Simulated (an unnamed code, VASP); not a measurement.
# Cross-check of Al53P54H36 (AlP(100) slab, H on both faces) between VASP and the unnamed code

One calculation is typed for both programs; each brings its own data sets. How far apart do they land? The structure shown is the start of the unnamed-code relaxation below; VASP solves that cell, so the two are compared at the walk's first step.

Method: plane waves, with VASP 6.6.1 beside it; LDA, in the unnamed code.

## 1. Set-up

The cell holds 143 atoms: 53 Al, 54 P and 36 H. Cell: a = 11.589 Å, b = 11.589 Å, c = 26.755 Å, α = 90.0°, β = 90.0°, γ = 90.0°. It derives from AlP (zinc-blende). As first built, before any earlier steps moved the atoms or strained the cell (in the runner's words): zinc-blende AlP (a = 5.463 A), (100) slab of 12 atomic planes, 3 x 3 surface cells, H on the broken bonds of both faces; displaced by a Gaussian of 0.02 A. Vacuum lies along c. Nearest the centre at fractional (0.264, 0.831, 0.674): P71 at 2.34 Å, P89 at 2.35 Å, P64 at 2.36 Å, P70 at 2.36 Å, H111 at 3.06 Å, H130 at 3.55 Å, Al23 at 3.59 Å, Al17 at 3.64 Å.

## 2. The unnamed code: relaxation, LDA

The unnamed code runs on its default PAW (the set named soft_2) files.

The two programs are compared at the cell with which this relaxation starts, whose forces are those of its first step.

The input, input.yaml:

```yaml
crystal:
  lattice:
    - [11.58877, 0.0, 0.0]
    - [0.0, 11.58877, 0.0]
    - [0.0, 0.0, 26.7553]
  atoms:
    - { symbol: Al, position: [0.25691, 0.18683, 0.27451] }
    - { symbol: P, position: [0.21027, 0.33329, 0.21935] }
[... 2 atom lines left out ...]
    - { symbol: Al, position: [0.26279, 0.1669, 0.47408] }
    - { symbol: P, position: [0.26286, 0.3328, 0.4236] }
[... 3 atom lines left out ...]
    - { symbol: P, position: [0.2632, 0.33292, 0.62196] }
    - { symbol: Al, position: [0.09353, 0.99719, 0.77208] }
[... 3 atom lines left out ...]
    - { symbol: Al, position: [0.09521, 0.66397, 0.37557] }
    - { symbol: P, position: [0.09363, 0.49894, 0.32473] }
    - { symbol: Al, position: [0.26329, 0.49939, 0.47364] }
[... 4 atom lines left out ...]
    - { symbol: P, position: [0.26406, 0.66686, 0.62216] }
    - { symbol: Al, position: [0.13861, 0.33295, 0.75941] }
[... 3 atom lines left out ...]
    - { symbol: Al, position: [0.09514, 0.00274, 0.37558] }
    - { symbol: P, position: [0.09796, 0.83334, 0.32682] }
[... 4 atom lines left out ...]
    - { symbol: P, position: [0.26364, 0.99989, 0.62444] }
    - { symbol: Al, position: [0.11472, 0.66611, 0.77016] }
    - { symbol: P, position: [0.09536, 0.83017, 0.7218] }
[... 4 atom lines left out ...]
    - { symbol: Al, position: [0.59593, 0.16603, 0.47411] }
[... 5 atom lines left out ...]
    - { symbol: Al, position: [0.39205, 0.99991, 0.77231] }
[... 5 atom lines left out ...]
    - { symbol: Al, position: [0.5958, 0.4998, 0.47362] }
[... 4 atom lines left out ...]
    - { symbol: P, position: [0.59445, 0.66838, 0.62421] }
[... 1 atom line left out ...]
    - { symbol: P, position: [0.42879, 0.49981, 0.7257] }
[... 3 atom lines left out ...]
    - { symbol: P, position: [0.43102, 0.83328, 0.32606] }
    - { symbol: Al, position: [0.59497, 0.8337, 0.47359] }
    - { symbol: P, position: [0.59526, 0.00047, 0.42332] }
[... 3 atom lines left out ...]
    - { symbol: P, position: [0.59369, 7.0e-05, 0.62342] }
    - { symbol: Al, position: [0.41054, 0.66592, 0.77576] }
    - { symbol: P, position: [0.42856, 0.83068, 0.72562] }
[... 3 atom lines left out ...]
    - { symbol: P, position: [0.76528, 0.1669, 0.32499] }
[... 1 atom line left out ...]
    - { symbol: P, position: [0.92905, 0.33281, 0.42453] }
[... 3 atom lines left out ...]
    - { symbol: P, position: [0.92884, 0.33264, 0.62168] }
    - { symbol: Al, position: [0.79338, 0.0023, 0.78195] }
    - { symbol: P, position: [0.76186, 0.1606, 0.7234] }
[... 3 atom lines left out ...]
    - { symbol: P, position: [0.76509, 0.49936, 0.32536] }
    - { symbol: Al, position: [0.92809, 0.49959, 0.47439] }
    - { symbol: P, position: [0.92914, 0.66684, 0.42454] }
[... 10 atom lines left out ...]
    - { symbol: Al, position: [0.92893, 0.83348, 0.47483] }
[... 5 atom lines left out ...]
    - { symbol: Al, position: [0.72311, 0.67, 0.7586] }
[... 3 atom lines left out ...]
    - { symbol: H, position: [0.10207, 0.99948, 0.83154] }
    - { symbol: H, position: [0.24926, 0.99973, 0.76202] }
[... 6 atom lines left out ...]
    - { symbol: H, position: [0.03146, 0.6582, 0.81823] }
[... 3 atom lines left out ...]
    - { symbol: H, position: [0.5824, 0.00267, 0.76222] }
    - { symbol: H, position: [0.41835, 0.99996, 0.83066] }
[... 6 atom lines left out ...]
    - { symbol: H, position: [0.25611, 0.66283, 0.78492] }
    - { symbol: H, position: [0.43592, 0.66256, 0.83401] }
[... 2 atom lines left out ...]
    - { symbol: H, position: [0.93971, 0.00036, 0.76714] }
    - { symbol: H, position: [0.61964, 0.99987, 0.78883] }
[... 7 atom lines left out ...]
    - { symbol: H, position: [0.60754, 0.66471, 0.79237] }
kpoints:
  mp_grid: { grid: [1, 1, 1] }
hamiltonian:
  xc: lda
scf:
  occupations: { method: gaussian, width: 0.025 }
output:
  forces: true
  eigenvalues: true
relax:
  f_tol: 0.05
  max_steps: 90
```

The run is started by

```
dft run input.yaml --threads 4 --pin off --max-ram 15872MiB --backend cpu --events-out ev --progress --plain --runs-dir out
```

Numbers of over 12 decimals in the logs are rounded to 6 here.

Output:

```text
Engine: dft, x86_64-unknown-linux-gnu
Pseudopotentials: kind: paw
Pseudopotential: Al, paw, valence charge 3, recommended cutoff 420 eV (normal), Al.paw
Pseudopotential: P, paw, valence charge 5, recommended cutoff 420 eV (normal), P.paw
Pseudopotential: H, paw, valence charge 1, recommended cutoff 420 eV (normal), H.paw
Functional definition: SPW92
  exchange = slater_x
  correlation = pw_c
Crystal: 143 atoms, lattice volume = 3593.226 Å³
Basis set: ecut = 420 eV, 70409 PW (Γ)
Bands: 376, of which v1, the nominal top of the filled ones, is band 233 counted from 1 (232 counted from 0)
Symmetry: 1 space group operations
Space group: P1 (ITA 1), of the structure as read, at distance tolerance 1.5e-4 Å
k-points: 1
Non-local potential: Al, projectors of the file, l = 0: 2, l = 1: 2, l = 2: 1
Non-local potential: P, projectors of the file, l = 0: 2, l = 1: 2, l = 2: 2
Non-local potential: H, projectors of the file, l = 0: 2, l = 1: 1
PAW form: soft (Blöchl's): semilocal exchange-correlation on the pseudo side does not see the compensation charge
PAW frozen core: Al, regenerated for the run's functional, and the local potential with it (the file was generated under x = pbe(κ = 0.804, μ = 0.219515), c = pbe(β = 0.066725))
PAW frozen core: P, regenerated for the run's functional, and the local potential with it (the file was generated under x = pbe(κ = 0.804, μ = 0.219515), c = pbe(β = 0.066725))
PAW one-centre angular grid: Al, 110 points (default); XC on 64 Gauss nodes
PAW one-centre angular grid: P, 110 points (default); XC on 64 Gauss nodes
PAW one-centre angular grid: H, 110 points (default); XC on 64 Gauss nodes
Initial density: superposition of atomic densities (neutral atoms: chi_scale 0, normalization atom), corrected by the library's trained network
Initial wavefunctions: pseudopotential atomic-orbital guess
Functional: x = slater, c = lda
SCF iter   1: F=—  HF=-66984.324570 eV  |F-HF|=—  |Δ(HF+E_count)|=         —  Δρ=6.71e-3  dr2=1.85e1  ethr=1.77e-3  ⟨swp⟩=8.0  Hψ=2109  notcnv=0  defer=102
preconditioner: auto → LDOS  [insulator: Δε(μ)=0.239 eV  Ē_g=8.695 eV  σ=0.025 eV  W_gap=0.50  n_scr=428 (ndim 8)  ℏωp=13.4 eV  f_vac=0.301  D(μ)=45.14/eV (n_scr^D=192)  ε∞_Penn≈3.4  β→1.0]
SCF iter   2: F=—  HF=-67024.526571 eV  |F-HF|=—  |Δ(HF+E_count)|=    4.02e1  Δρ=3.57e-2  dr2=2.67e3  ethr=1.77e-3  ⟨swp⟩=4.0  Hψ=671  notcnv=0  defer=135  recentre
SCF iter   3: F=—  HF=-66983.848115 eV  |F-HF|=—  |Δ(HF+E_count)|=    4.07e1  Δρ=5.69e-3  dr2=1.64e1  ethr=1.77e-3  ⟨swp⟩=4.0  Hψ=657  notcnv=0  defer=127
SCF iter   4: F=—  HF=-66983.069527 eV  |F-HF|=—  |Δ(HF+E_count)|=   7.79e-1  Δρ=3.98e-3  dr2=1.08e1  ethr=1.77e-3  ⟨swp⟩=1.0  Hψ=433  notcnv=0  defer=127
SCF iter   5: F=—  HF=-66982.741884 eV  |F-HF|=—  |Δ(HF+E_count)|=   3.28e-1  Δρ=3.67e-3  dr2=5.36e0  ethr=1.77e-3  ⟨swp⟩=2.0  Hψ=434  notcnv=0  defer=128
SCF iter   6: F=—  HF=-66982.518781 eV  |F-HF|=—  |Δ(HF+E_count)|=   2.23e-1  Δρ=2.64e-3  dr2=7.60e0  ethr=1.15e-3  ⟨swp⟩=3.0  Hψ=249  notcnv=0  defer=131
SCF iter   7: F=—  HF=-66982.377418 eV  |F-HF|=—  |Δ(HF+E_count)|=   1.41e-1  Δρ=3.23e-3  dr2=2.26e0  ethr=1.15e-3  ⟨swp⟩=1.0  Hψ=433  notcnv=0  defer=129
SCF iter   8: F=—  HF=-66982.304812 eV  |F-HF|=—  |Δ(HF+E_count)|=   7.26e-2  Δρ=1.59e-3  dr2=4.26e-1  ethr=4.87e-4  ⟨swp⟩=4.0  Hψ=260  notcnv=0  defer=133
SCF iter   9: F=—  HF=-66982.314967 eV  |F-HF|=—  |Δ(HF+E_count)|=   1.02e-2  Δρ=3.08e-3  dr2=1.97e0  ethr=9.15e-5  ⟨swp⟩=3.0  Hψ=499  notcnv=0  defer=133  recentre
SCF iter  10: F=—  HF=-66982.286303 eV  |F-HF|=—  |Δ(HF+E_count)|=   2.87e-2  Δρ=2.29e-3  dr2=1.27e0  ethr=9.15e-5  ⟨swp⟩=4.0  Hψ=345  notcnv=0  defer=133
SCF iter  11: F=—  HF=-66982.279036 eV  |F-HF|=—  |Δ(HF+E_count)|=   7.27e-3  Δρ=2.14e-3  dr2=1.12e0  ethr=9.15e-5  ⟨swp⟩=3.0  Hψ=254  notcnv=0  defer=133
SCF iter  12: F=—  HF=-66982.264762 eV  |F-HF|=—  |Δ(HF+E_count)|=   1.43e-2  Δρ=1.48e-3  dr2=1.07e0  ethr=9.15e-5  ⟨swp⟩=2.0  Hψ=340  notcnv=0  defer=133
SCF iter  13: F=—  HF=-66982.248407 eV  |F-HF|=—  |Δ(HF+E_count)|=   1.64e-2  Δρ=8.11e-4  dr2=1.57e-1  ethr=9.15e-5  ⟨swp⟩=4.0  Hψ=550  notcnv=0  defer=131
SCF iter  14: F=—  HF=-66982.247027 eV  |F-HF|=—  |Δ(HF+E_count)|=   1.38e-3  Δρ=6.79e-4  dr2=1.23e-1  ethr=3.37e-5  ⟨swp⟩=1.0  Hψ=245  notcnv=0  defer=131
SCF iter  15: F=—  HF=-66982.245282 eV  |F-HF|=—  |Δ(HF+E_count)|=   1.74e-3  Δρ=3.86e-4  dr2=2.33e-2  ethr=2.65e-5  ⟨swp⟩=1.0  Hψ=245  notcnv=0  defer=131
SCF iter  16: F=—  HF=-66982.244392 eV  |F-HF|=—  |Δ(HF+E_count)|=   8.89e-4  Δρ=2.55e-4  dr2=7.92e-3  ethr=5.00e-6  ⟨swp⟩=2.0  Hψ=345  notcnv=0  defer=131
SCF iter  17: F=—  HF=-66982.244190 eV  |F-HF|=—  |Δ(HF+E_count)|=   2.03e-4  Δρ=1.84e-4  dr2=6.55e-3  ethr=1.70e-6  ⟨swp⟩=2.0  Hψ=253  notcnv=0  defer=131
[...]
- { symbol: P, position: [0.572768, 0.334175, 0.227461] }
    - { symbol: Al, position: [0.427900, 0.333819, 0.374891] }
    - { symbol: P, position: [0.423109, 0.168333, 0.322930] }
    - { symbol: Al, position: [0.593250, 0.167300, 0.474233] }
    - { symbol: P, position: [0.594342, 0.333805, 0.423317] }
    - { symbol: Al, position: [0.425692, 0.333401, 0.573029] }
    - { symbol: P, position: [0.427891, 0.165714, 0.523410] }
    - { symbol: Al, position: [0.589434, 0.164887, 0.673216] }
    - { symbol: P, position: [0.591553, 0.333843, 0.623340] }
    - { symbol: Al, position: [0.388273, 1.013630, 0.776249] }
    - { symbol: P, position: [0.423600, 0.171490, 0.723105] }
    - { symbol: Al, position: [0.594029, 0.497448, 0.278935] }
    - { symbol: P, position: [0.611417, 0.665819, 0.229478] }
    - { symbol: Al, position: [0.426078, 0.665068, 0.375235] }
    - { symbol: P, position: [0.422934, 0.499762, 0.323166] }
    - { symbol: Al, position: [0.593286, 0.500448, 0.473995] }
    - { symbol: P, position: [0.593178, 0.667438, 0.423330] }
    - { symbol: Al, position: [0.419124, 0.667000, 0.575106] }
    - { symbol: P, position: [0.428074, 0.501014, 0.523169] }
    - { symbol: Al, position: [0.590207, 0.502952, 0.672244] }
    - { symbol: P, position: [0.590668, 0.670148, 0.622986] }
    - { symbol: Al, position: [0.441736, 0.336428, 0.773376] }
    - { symbol: P, position: [0.424491, 0.502357, 0.723163] }
    - { symbol: Al, position: [0.596069, 0.834125, 0.278645] }
    - { symbol: P, position: [0.611935, 0.00221761, 0.229350] }
    - { symbol: Al, position: [0.426170, 0.00328961, 0.375097] }
    - { symbol: P, position: [0.428907, 0.834069, 0.325343] }
    - { symbol: Al, position: [0.591132, 0.834550, 0.474449] }
    - { symbol: P, position: [0.593297, 0.00106663, 0.423139] }
    - { symbol: Al, position: [0.417558, 1.000210, 0.575684] }
    - { symbol: P, position: [0.426156, 0.834068, 0.523768] }
    - { symbol: Al, position: [0.594752, 0.835607, 0.674587] }
    - { symbol: P, position: [0.589707, -0.000651061, 0.622747] }
    - { symbol: Al, position: [0.402357, 0.659163, 0.778088] }
    - { symbol: P, position: [0.468737, 0.837663, 0.745501] }
    - { symbol: Al, position: [0.927956, 0.188651, 0.274064] }
    - { symbol: P, position: [0.907035, 0.334195, 0.215599] }
    - { symbol: Al, position: [0.761101, 0.333954, 0.375300] }
    - { symbol: P, position: [0.763414, 0.167235, 0.324120] }
    - { symbol: Al, position: [0.927327, 0.167349, 0.475124] }
    - { symbol: P, position: [0.926834, 0.334048, 0.424312] }
    - { symbol: Al, position: [0.757995, 0.334528, 0.573424] }
    - { symbol: P, position: [0.759264, 0.166842, 0.523573] }
    - { symbol: Al, position: [0.925103, 0.167910, 0.671513] }
    - { symbol: P, position: [0.927284, 0.333564, 0.620919] }
    - { symbol: Al, position: [0.787878, -0.000332632, 0.770216] }
    - { symbol: P, position: [0.758161, 0.165443, 0.720863] }
    - { symbol: Al, position: [0.927859, 0.479532, 0.274184] }
[...]
- { symbol: Al, position: [0.928669, 0.502298, 0.668933] }
    - { symbol: P, position: [0.929782, 0.668566, 0.620119] }
    - { symbol: Al, position: [0.739817, 0.332035, 0.769034] }
    - { symbol: P, position: [0.762649, 0.497718, 0.719206] }
    - { symbol: Al, position: [0.930431, 0.834111, 0.278155] }
    - { symbol: P, position: [0.945053, 0.00630405, 0.231160] }
    - { symbol: Al, position: [0.761245, 0.00244985, 0.375748] }
    - { symbol: P, position: [0.763146, 0.834067, 0.325402] }
    - { symbol: Al, position: [0.928689, 0.834322, 0.475742] }
    - { symbol: P, position: [0.927251, 0.00050109, 0.424363] }
    - { symbol: Al, position: [0.759407, 1.000081, 0.574672] }
    - { symbol: P, position: [0.758850, 0.834975, 0.522931] }
    - { symbol: Al, position: [0.941270, 0.831311, 0.673005] }
    - { symbol: P, position: [0.927697, 0.999726, 0.622571] }
    - { symbol: Al, position: [0.735775, 0.666562, 0.763111] }
    - { symbol: P, position: [0.769773, 0.833995, 0.719489] }
    - { symbol: H, position: [0.086508, 0.362558, 0.099134] }
    - { symbol: H, position: [0.308711, 0.334424, 0.187278] }
    - { symbol: H, position: [0.094266, 0.996404, 0.830521] }
    - { symbol: H, position: [0.249341, 0.998234, 0.768869] }
    - { symbol: H, position: [0.388724, 0.664685, 0.209869] }
    - { symbol: H, position: [0.214362, 0.669178, 0.185086] }
    - { symbol: H, position: [0.253388, 0.338220, 0.789751] }
    - { symbol: H, position: [0.065035, 0.340917, 0.825874] }
    - { symbol: H, position: [0.389308, 0.00351662, 0.210180] }
    - { symbol: H, position: [0.215335, 0.998756, 0.184839] }
    - { symbol: H, position: [0.041980, 0.668911, 0.815249] }
    - { symbol: H, position: [0.896505, 0.664762, 0.808991] }
    - { symbol: H, position: [0.456004, 0.334161, 0.211002] }
    - { symbol: H, position: [0.633284, 0.334464, 0.181261] }
    - { symbol: H, position: [0.561974, -0.156415, 0.780494] }
    - { symbol: H, position: [0.429423, 1.031551, 0.832553] }
    - { symbol: H, position: [0.722400, 0.665747, 0.207104] }
    - { symbol: H, position: [0.544459, 0.667894, 0.184860] }
    - { symbol: H, position: [0.421850, 0.338379, 0.832093] }
    - { symbol: H, position: [0.597568, 0.337444, 0.780749] }
    - { symbol: H, position: [0.723253, 0.00200878, 0.207290] }
    - { symbol: H, position: [0.545649, 1.000005, 0.184546] }
    - { symbol: H, position: [0.255401, 0.669658, 0.783369] }
    - { symbol: H, position: [0.440250, 0.637656, 0.834466] }
[...]
- { symbol: H, position: [0.054873, 0.664962, 0.208204] }
    - { symbol: H, position: [0.879182, 0.668427, 0.186134] }
    - { symbol: H, position: [0.819257, 0.337016, 0.818268] }
    - { symbol: H, position: [1.003572, 0.338347, 0.812786] }
    - { symbol: H, position: [0.880508, 0.999506, 0.185861] }
    - { symbol: H, position: [0.055836, 0.00301456, 0.208529] }
    - { symbol: H, position: [0.832975, 0.659811, 0.821564] }
    - { symbol: H, position: [0.638745, 0.660049, 0.805597] }
```

Elapsed: 12 min, on 4 threads of Intel Xeon Platinum 8375C at 2.90GHz (Ice Lake), shared host; peak memory 3.7 GiB.

In the SCF lines HF is the Harris–Foulkes energy and dr2 the Hartree energy of the density residual, in eV; the loop may stop once dr2 is under the threshold and the program's other checks hold. Hψ counts applications of the Hamiltonian.

(Continued in part 2 of 2.)

[Lines on the potential files, build, host, timing and source positions are cut from VASP's logs without a mark.]

[Logs are printed without paths, hosts, clocks, repeated set-up lines and the standing remarks that a program may print on its own settings, such as how far it seeks lower states.]

[Hosts, paths, dates, database ids (printed as entryN), source tags and the programs' standing remarks are cut or masked in the printed files.]

[VASP runs that did not converge can be left out without a line of their own.]
